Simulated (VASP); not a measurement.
# SiH2OF4 in VASP: notebook, part 2 of 2

VASP 6.6.1. Earlier steps stand in the parts before.

## 3. Single point, r2SCAN+D3(BJ)

POSCAR reads:

```
SiH2OF4
1.0
    8.1230960000      0.0000000000      0.0000000000
    0.0000000000      8.1230960000      0.0000000000
    0.0000000000      0.0000000000      8.1230960000
Si F O H
5 20 5 10
Direct
    0.7838021365      0.3645900529      0.3316961907
    0.3143136558      0.6081302006      0.7424632185
    0.1324618101      0.7773637047      0.2530685345
    0.8188995920      0.1996160085      0.8256088565
    0.3411753351      0.1870469092      0.0630547762
    0.7416630309      0.4759146020      0.1777647340
    0.7639697967      0.4783151646      0.4744619539
    0.6663469199      0.2121481760      0.3549016286
    0.9727448746      0.3000826286      0.3268088916
    0.5077005122      0.5740052807      0.7753078383
    0.2659577087      0.5249353202      0.5790279962
    0.2370647842      0.5261417568      0.8943634299
    0.3136242635      0.8037329609      0.7382406905
    0.3101403701      0.6969140830      0.2529946710
    0.0379288882      0.6093612583      0.2760770032
    0.1648632492      0.8907441202      0.4269061944
    0.1401559208      0.8728937834      0.0845244227
    0.9079050648      0.3720256415      0.7972945291
    0.8031297426      0.1727912609      1.0199559380
    0.6357674463      0.2182049800      0.7460702176
    0.8967147501      0.0488976124      0.7446668118
    0.4608095239      0.3319916446      0.0427546344
    0.3617955518      0.1066219087      0.2279549571
    0.1595697010      0.2044663759      0.0276741774
    0.4190397356      0.0551390751     -0.0499440115
    0.6218195624      0.8226050757      0.4011401564
   -0.0221590389      0.6919898521      0.7076981486
    0.7873229616      0.7913608309      0.9758102083
    0.9197970823      0.8816342931      0.2589037480
    0.2193498636      0.1710800906      0.6896754636
    0.5722694894      0.9361455287      0.4008693237
    0.5537913131      0.7638343804      0.3271658983
   -0.0967118941      0.7905606434      0.6839756664
   -0.1079268299      0.6099398554      0.6976034753
    0.8811295595      0.7424262867      0.9152175476
    0.7069348928      0.7102587486      0.9957533433
    0.8518919387      0.8557082177      0.1683963848
    0.8368484135      0.8466107011      0.3452501362
    0.1970554084      0.2161244924      0.5749408846
    0.3171204674      0.1090594030      0.6669008959
```

INCAR.step1 reads:

```
SYSTEM = SiH2OF4
ALGO = Normal
EDIFF = 1E-4
ENCUT = 520
GGA = PE
ISMEAR = -1
LASPH = .TRUE.
LCHARG = .FALSE.
LREAL = Auto
LWAVE = .TRUE.
NBANDS = 126
NELM = 80
PREC = Accurate
SIGMA = 0.02
```

INCAR.step2 reads:

```
SYSTEM = SiH2OF4
ALGO = Normal
EDIFF = 1E-6
ENCUT = 520
ISIF = 2
ISMEAR = -1
ISTART = 1
IVDW = 12
LASPH = .TRUE.
LCHARG = .TRUE.
LELF = .TRUE.
LMIXTAU = .TRUE.
LREAL = Auto
LVHAR = .TRUE.
LWAVE = .FALSE.
METAGGA = R2SCAN
NBANDS = 126
NELM = 80
PREC = Accurate
SIGMA = 0.02
VDW_A1 = 0.49484001
VDW_A2 = 5.73083694
VDW_S6 = 1.0
VDW_S8 = 0.78981345
```

KPOINTS reads:

```
k-points
0
G
  1 1 1
  0 0 0
```

Potentials or basis: VASP PAW PBE potentials, release 64 (Si, F, O, H).

Command:

```bash
$ cat potpaw_PBE.64/Si/POTCAR potpaw_PBE.64/F/POTCAR potpaw_PBE.64/O/POTCAR potpaw_PBE.64/H/POTCAR > POTCAR
$ cp INCAR.step1 INCAR
$ mpirun -np 1 vasp_gam > vasp.out
$ cp INCAR.step2 INCAR
$ mpirun -np 1 vasp_gam > vasp.out
```

Run time: 4 min. Hardware: 1 thread of AMD EPYC 9R14 (Zen 4), shared host; peak memory 0.53 GiB.

It converged, with:

```
Free energy                : -266.3374 eV
Pressure                   : 0.7 GPa
Largest force              : 4.312 eV/Å
Band gap on the k mesh     : 5.17 eV, direct
Dispersion energy per atom : -0.026 eV
```

Forces in eV/Å, atoms in the order of the input:
```
Si   2.353 -2.028 -2.991
Si   2.595  1.772  0.263
Si  -0.922  2.627  3.169
Si  -2.412  1.726  1.158
Si   1.268 -0.912 -2.300
F   -0.069 -0.620  0.012
F   -0.451  2.042  3.214
F    0.111  0.190 -0.219
F   -1.888  0.263  0.037
F   -0.621 -0.034 -0.438
F   -0.368 -0.292 -0.851
F   -1.228 -0.242  0.940
F   -0.510 -0.980 -0.017
F    1.405 -0.325 -0.309
F   -0.395 -0.759 -0.091
F   -0.290 -1.390 -1.987
F    0.559 -0.107 -1.009
F   -0.241 -1.031 -0.013
F    0.078  0.142 -1.050
F    1.784 -0.111  0.620
F    0.740 -0.926 -0.716
F    0.300  1.701  0.256
F    0.231 -0.855  3.874
F   -2.248  1.023 -0.354
F    0.385 -1.013 -1.294
O    0.194  2.332  0.715
O   -2.180  1.824 -0.327
O    1.217  0.967 -0.156
O   -0.310 -0.073  3.144
O   -0.377  1.285 -2.329
H    0.678 -1.571  0.047
H   -0.881 -0.731 -0.671
H    1.943 -1.129  0.246
H    0.396 -0.711 -0.057
H   -0.647  0.070  0.330
H   -0.766 -1.107 -0.105
H   -0.682 -0.297 -2.804
H    0.829  0.470 -0.225
H    0.098 -0.644  2.001
H    0.321 -0.546  0.288
```

Stress tensor (GPa, compression positive):
```
-1.03  0.77 -0.68
 0.77  0.59  0.81
-0.68  0.81  2.51
```

Levels at points of the mesh, in eV from the valence-band top:
```tsv
k point	band 96	band 97	band 98	band 99	band 100	band 101	band 102	band 103	band 104	band 105
(0.00, 0.00, 0.00)	-1.67	-1.10	-1.08	-0.77	0.00	5.17	7.26	7.41	7.67	7.95
```

Caveat: the PAW data sets were made with another functional, which shifts forces and pressure a little. r2SCAN opens gaps a little over a GGA but as a rule still falls short of measured ones.

## 4. Single point, r2SCAN+D3(BJ)

POSCAR reads:

```
SiH2OF4
1.0
    8.1230960000      0.0000000000      0.0000000000
    0.0000000000      8.1230960000      0.0000000000
    0.0000000000      0.0000000000      8.1230960000
Si F O H
5 20 5 10
Direct
    0.7855994808      0.3611923336      0.3281138128
    0.3132303250      0.6108508382      0.7442974945
    0.1333112400      0.7782008239      0.2551367114
    0.8198967487      0.2065837951      0.8287357431
    0.3459764602      0.1900383795      0.0605187973
    0.7360124760      0.4828700781      0.1784787475
    0.7587993543      0.4800509559      0.4750036193
    0.6660268449      0.2100061356      0.3540768200
    0.9725602160      0.3012767546      0.3247899569
    0.5069988093      0.5817240126      0.7823987307
    0.2640003270      0.5188292740      0.5842846127
    0.2402532236      0.5288993261      0.9019098137
    0.3118022980      0.8063551139      0.7384376597
    0.3112606326      0.6980097244      0.2543488345
    0.0422991431      0.6057296381      0.2731101541
    0.1651956348      0.8943264982      0.4254658569
    0.1412269411      0.8726721930      0.0876513093
    0.9044704137      0.3750417329      0.8015539888
    0.8070568168      0.1770260994      1.0207684361
    0.6370477463      0.2157305540      0.7490863090
    0.9008757252      0.0417451671      0.7494679369
    0.4688975730      0.3341213744      0.0343957526
    0.3653656192      0.1044675577      0.2269208686
    0.1575261452      0.2036908095      0.0227253254
    0.4228560145      0.0563578222     -0.0492669298
    0.6193820681      0.8236145430      0.4055719642
   -0.0221221071      0.6821044587      0.7026754331
    0.7912992780      0.7843068702      0.9820024286
    0.9199324986      0.8738293872      0.2628185116
    0.2135638924      0.1722249743      0.7015059283
    0.5727865336      0.9268018007      0.4127859624
    0.5464911408      0.7636743429      0.3348107667
   -0.1060186904      0.7599196169      0.7040788389
   -0.0979429518      0.5941084532      0.7420569694
    0.8934155155      0.7434849964      0.9314182671
    0.6890476242      0.7105049602      0.9823471248
    0.8533815186      0.8525567099      0.1532543749
    0.8538000782      0.8536154195      0.3607368422
    0.2021027451      0.2301708610      0.6042646794
    0.3275598368      0.1372506246      0.6862285020
```

INCAR.step1 reads:

```
SYSTEM = SiH2OF4
ALGO     = Normal         ! electronic algorithm
EDIFF    = 1E-4           ! SCF threshold, eV
ENCUT    = 520            ! plane-wave cutoff, eV
GGA      = PE             ! functional
ISMEAR   = -1             ! smearing method
LASPH    = .True.         ! aspherical terms in the spheres
LCHARG   = .False.        ! write CHGCAR
LREAL    = Auto         
LWAVE    = .True.         ! write WAVECAR
NBANDS   = 126            ! bands
NELM     = 60             ! most SCF steps
PREC     = Accurate       ! precision mode
SIGMA    = 0.02           ! smearing width, eV
```

INCAR.step2 reads:

```
SYSTEM = SiH2OF4
ALGO     = Normal         ! electronic algorithm
EDIFF    = 1E-7           ! SCF threshold, eV
ENCUT    = 520            ! plane-wave cutoff, eV
ISIF     = 2              ! what is computed and relaxed
ISMEAR   = -1             ! smearing method
ISTART   = 1            
IVDW     = 12             ! dispersion correction
LASPH    = .True.         ! aspherical terms in the spheres
LCHARG   = .False.        ! write CHGCAR
LMIXTAU  = .True.       
LREAL    = Auto         
LWAVE    = .False.        ! write WAVECAR
METAGGA  = R2SCAN         ! meta-GGA
NBANDS   = 126            ! bands
NELM     = 60             ! most SCF steps
PREC     = Accurate       ! precision mode
SIGMA    = 0.02           ! smearing width, eV
VDW_A1   = 0.49484001   
VDW_A2   = 5.73083694   
VDW_S6   = 1.0          
VDW_S8   = 0.78981345
```

KPOINTS reads:

```
k-points
0
Gamma
  1 1 1
  0 0 0
```

Command:

```bash
$ cat potpaw_PBE.64/Si/POTCAR potpaw_PBE.64/F/POTCAR potpaw_PBE.64/O/POTCAR potpaw_PBE.64/H/POTCAR > POTCAR
$ cp INCAR.step1 INCAR
$ mpirun -np 1 vasp_gam > vasp.out
$ cp INCAR.step2 INCAR
$ mpirun -np 1 vasp_gam > vasp.out
```

Wall time 4 min (1 thread of AMD EPYC 9R14 (Zen 4), shared host); peak memory 0.53 GiB.

The run converged. Its results:

- Free energy: -265.9134 eV
- Pressure: -0.4 GPa
- Largest force: 4.282 eV/Å
- Band gap on the k mesh: 5.21 eV, direct
- Dispersion energy per atom: -0.026 eV

Forces on the atoms (eV/Å):
```
Si   0.748  0.841 -1.248
Si   2.107  1.492  0.847
Si  -1.404  2.092  3.462
Si  -1.528 -2.968 -0.380
Si  -0.648 -0.816 -1.305
F    0.361 -1.518  0.590
F   -0.020  0.151  1.138
F    0.355  0.311 -0.366
F   -1.361  0.009 -0.067
F   -0.536 -0.122 -0.590
F   -0.130 -0.051 -0.402
F   -1.001  0.115  0.185
F   -0.581 -1.106 -0.115
F    1.531 -0.312 -0.214
F   -0.168 -0.528 -0.119
F   -0.147 -1.444 -1.689
F    0.491  0.132 -1.573
F    0.493  0.250 -0.274
F   -0.052  0.146 -0.414
F    1.688  0.118  0.525
F   -0.692  2.034  0.597
F   -0.270  1.099  0.466
F    0.022  0.044  2.541
F    0.177  0.889  0.337
F    0.550 -1.294 -1.634
O    1.323 -1.994  0.141
O   -0.295 -2.499  1.070
O   -1.549 -0.286  0.431
O   -0.238  0.090 -1.075
O    1.440 -0.907  1.405
H   -1.111  2.423  0.221
H   -0.355 -0.351 -0.178
H   -0.967  2.724 -0.659
H    1.480 -0.061 -0.743
H   -0.934 -0.424  0.111
H    2.531  0.938 -0.351
H    0.463 -0.076  1.430
H   -0.482 -0.158 -0.439
H   -0.860  1.419 -2.192
H   -0.429 -0.406  0.529
```

Stress tensor (GPa, compression positive):
```
-2.72 -0.66 -1.07
-0.66  0.45 -0.68
-1.07 -0.68  1.22
```

Levels at points of the mesh, in eV from the valence-band top:
| k point | band 98 | band 99 | band 100 | band 101 | band 102 | band 103 |
| --- | --- | --- | --- | --- | --- | --- |
| (0.00, 0.00, 0.00) | -0.72 | -0.46 | 0.00 | 5.21 | 7.12 | 7.29 |

Caveat: the PAW data sets were made with another functional, which shifts forces and pressure a little. r2SCAN opens gaps a little over a GGA but as a rule still falls short of measured ones.
